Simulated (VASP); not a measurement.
Method: LDA (Ceperley-Alder, Perdew-Zunger) with spin-orbit coupling, VASP's LDA PAW potentials (set 64) (plane waves; VASP).

VASP ran on this input.

KPOINTS_OPT:
```
k-points along high-symmetry lines
6
Line-mode
Reciprocal
  0.000000   0.000000   0.000000 ! GAMMA
  0.000000   0.000000   0.500000 ! X

  0.000000   0.000000   0.500000 ! X
 -0.500000   0.500000   0.500000 ! M

 -0.500000   0.500000   0.500000 ! M
  0.000000   0.000000   0.000000 ! GAMMA

  0.000000   0.000000   0.000000 ! GAMMA
  0.313152   0.313152  -0.313152 ! Z

 -0.313152   0.686848   0.313152 ! Z_0
 -0.500000   0.500000   0.500000 ! M

  0.000000   0.000000   0.500000 ! X
  0.250000   0.250000   0.250000 ! P

  0.250000   0.250000   0.250000 ! P
  0.000000   0.500000   0.000000 ! N

  0.000000   0.500000   0.000000 ! N
  0.000000   0.000000   0.000000 ! GAMMA
```

INCAR:
```
SYSTEM = Sb
PREC = Accurate
ENCUT = 400
EDIFF = 1E-6
NELM = 100
ALGO = Normal
LREAL = .FALSE.
LASPH = .TRUE.
ISMEAR = 0
SIGMA = 0.05
LMAXMIX = 4
LWAVE = .FALSE.
LCHARG = .FALSE.
LSORBIT = .TRUE.
MAGMOM = 0 0 0 0 0 0 0 0 0 0 0 0
GGA_COMPAT = .FALSE.
```

### KPOINTS
```
Automatic
0
Gamma
 8 8 8
```

### POSCAR
```
Sb
1
   -3.9592818263     3.9592818263     2.0245829498
    3.9592818263    -3.9592818263     2.0245829498
    3.9592818263     3.9592818263    -2.0245829498
Sb
4
Direct
  0.3486335770   0.1513664230   0.5000000000
  0.6513664230   0.8486335770   0.5000000000
  0.1513664230   0.6513664230   0.8027328459
  0.8486335770   0.3486335770   0.1972671541
```

POTCAR, in this order: Sb (LDA.64 set). Program: vasp_ncl.

The resulting files:

File OSZICAR:
```
       N       E                     dE             d eps       ncg     rms          rms(c)
DAV:   1     0.945304661038E+02    0.94530E+02   -0.57121E+03  3304   0.914E+02
DAV:   2    -0.970603585483E+01   -0.10424E+03   -0.10144E+03  4000   0.175E+02
DAV:   3    -0.182892261840E+02   -0.85832E+01   -0.83473E+01  4124   0.545E+01
DAV:   4    -0.185003951853E+02   -0.21117E+00   -0.20934E+00  4016   0.885E+00
DAV:   5    -0.185056300521E+02   -0.52349E-02   -0.52310E-02  4624   0.160E+00    0.497E+00
DAV:   6    -0.184558837026E+02    0.49746E-01   -0.45906E-02  3968   0.110E+00    0.294E+00
DAV:   7    -0.184403046556E+02    0.15579E-01   -0.21912E-02  3988   0.744E-01    0.168E+00
DAV:   8    -0.184372099361E+02    0.30947E-02   -0.72505E-03  4300   0.442E-01    0.112E-01
DAV:   9    -0.184370778999E+02    0.13204E-03   -0.14140E-03  3660   0.215E-01    0.329E-02
DAV:  10    -0.184370996451E+02   -0.21745E-04   -0.12603E-04  3960   0.708E-02    0.173E-02
DAV:  11    -0.184371043462E+02   -0.47011E-05   -0.77433E-06  4360   0.180E-02    0.517E-03
DAV:  12    -0.184371050089E+02   -0.66265E-06   -0.77469E-07  2356   0.542E-03
   1 F= -.18437105E+02 E0= -.18435857E+02  d E =-.249545E-02  mag=     0.0000    -0.0000     0.0000
       N       E                     dE             ncg
```

OUTCAR:
```
------------------------ aborting loop because EDIFF is reached ----------------------------------------
  FORCE on cell =-STRESS in cart. coord.  units (eV):
  Direction    XX          YY          ZZ          XY          YZ          ZX
  --------------------------------------------------------------------------------------
  Total        0.0650758      0.0650758      0.0933769      0.0000000      0.0000000      0.0000000
  in kB        0.8212997      0.8212997      1.1784786      0.0000000      0.0000000      0.0000000
  external PRESSURE =       0.9403593 kB  Pullay stress =       0.0000000 kB
  volume of cell :      126.95
      direct lattice vectors                 reciprocal lattice vectors
    -3.959281826  3.959281826  2.024582950     0.000000000  0.126285529  0.246964443
     3.959281826 -3.959281826  2.024582950     0.126285529  0.000000000  0.246964443
     3.959281826  3.959281826 -2.024582950     0.126285529  0.126285529  0.000000000
 POSITION                                       TOTAL-FORCE (eV/Angst)
 -----------------------------------------------------------------------------------
      1.19860      2.76068      0.00000         0.014687     -0.014687      0.000000
      2.76068      1.19860      2.02458        -0.014687      0.014687      0.000000
      5.15789      1.19860      0.00000         0.014687      0.014687      0.000000
     -1.19860      2.76068      2.02458        -0.014687     -0.014687     -0.000000
 -----------------------------------------------------------------------------------
    total drift:                                0.000000     -0.000000     -0.000000
  FREE ENERGIE OF THE ION-ELECTRON SYSTEM (eV)
  ---------------------------------------------------
  free  energy   TOTEN  =       -18.4371050089 eV

  energy  without entropy=      -18.4346095592  energy(sigma->0) =      -18.43585728

 Ion:    1  E_soc:     -0.1462342

 Ion:    2  E_soc:     -0.1462342

 Ion:    3  E_soc:     -0.1462342

 Ion:    4  E_soc:     -0.1462342
```
(Selected blocks of OUTCAR.)

The structure comes from a computed database's Sb entry (I4/mcm); how it stands against other phases isn't given here. It was relaxed first.
